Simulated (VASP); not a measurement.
These are HSE06 screened hybrid, VASP's PBE PAW potentials (set 64) (plane waves; VASP) values and carry that method's errors.

VASP ran on this input.

**INCAR**
```
# general
SYSTEM    =  Te2Mo
PREC      =  Accurate
ENCUT     =  300
LREAL     =  .False.
LASPH     =  .True.
ISYM      =  3

# electronic loop
EDIFF     =  1E-6
NELM      =  100
ALGO      =  Normal
LMAXMIX   =  4

# smearing
ISMEAR    =  0
SIGMA     =  0.01

# functional
GGA       =  PE
LHFCALC   =  .True.
AEXX      =  0.25
HFSCREEN  =  0.2
PRECFOCK  =  Fast

# ions
ISIF      =  2

# output
LWAVE     =  .False.
LCHARG    =  .False.
```

**POSCAR**
```
Te2Mo
14.9319470
  0.2434259913   0.0000000000   0.0000000000
 -0.1217129956   0.2108130306   0.0000000000
  0.0000000000   0.0000000000   1.0000000000
Te Mo
4 2
direct
  0.3333330000   0.6666670000   0.6278200000
  0.6666670000   0.3333330000   0.3721800000
  0.6666670000   0.3333330000   0.1278200000
  0.3333330000   0.6666670000   0.8721800000
  0.3333330000   0.6666670000   0.2500000000
  0.6666670000   0.3333330000   0.7500000000
```

KPOINTS:
```
Automatic mesh
0
Gamma
2 2 2
0 0 0
```

POTCAR, in this order: Te Mo_sv (PBE.64 set). Program: vasp_std.

At this cut-off the stress carries a Pulay error, which pulls relaxed volumes low.

### Question
What does the run give for the energy per atom (σ→0), pressure, largest force?

### Answer

| Quantity | Value |
|---|---|
| energy per atom (σ→0) | -7.119 eV/atom |
| pressure | -7.28 GPa |
| largest force | 0.989 eV/Å |

File OSZICAR:
```
...
DAV:  17    -0.427139492824E+02   -0.17692E-04   -0.44710E-06   236   0.133E-02    0.588E-02
DAV:  18    -0.427139598418E+02   -0.10559E-04   -0.30661E-06   228   0.779E-03    0.359E-02
DAV:  19    -0.427139652685E+02   -0.54267E-05   -0.73481E-07   180   0.592E-03    0.208E-02
DAV:  20    -0.427139685215E+02   -0.32529E-05   -0.49476E-07   180   0.361E-03    0.122E-02
DAV:  21    -0.427139705256E+02   -0.20042E-05   -0.99040E-08   180   0.209E-03    0.731E-03
DAV:  22    -0.427139716774E+02   -0.11518E-05   -0.53911E-08   180   0.137E-03    0.423E-03
DAV:  23    -0.427139722958E+02   -0.61842E-06   -0.19539E-08   180   0.978E-04
   1 F= -.42713972E+02 E0= -.42713972E+02  d E =-.154600E-60
```

The structure comes from a computed database's Te2Mo entry; how it stands against other phases isn't given here. The cell was not relaxed at this level. The k-mesh is coarse (spacing up to 1.00 per Å, 2π included), so the numbers may not be converged in it. The run is one of a series of settings (AEXX = 0.25, HFSCREEN = 0.2, ISYM = 3, LHFCALC = .TRUE., PRECFOCK = Fast, KPOINTS 2×2×2 Γ-centred mesh against the base run), some of them coarse on purpose.
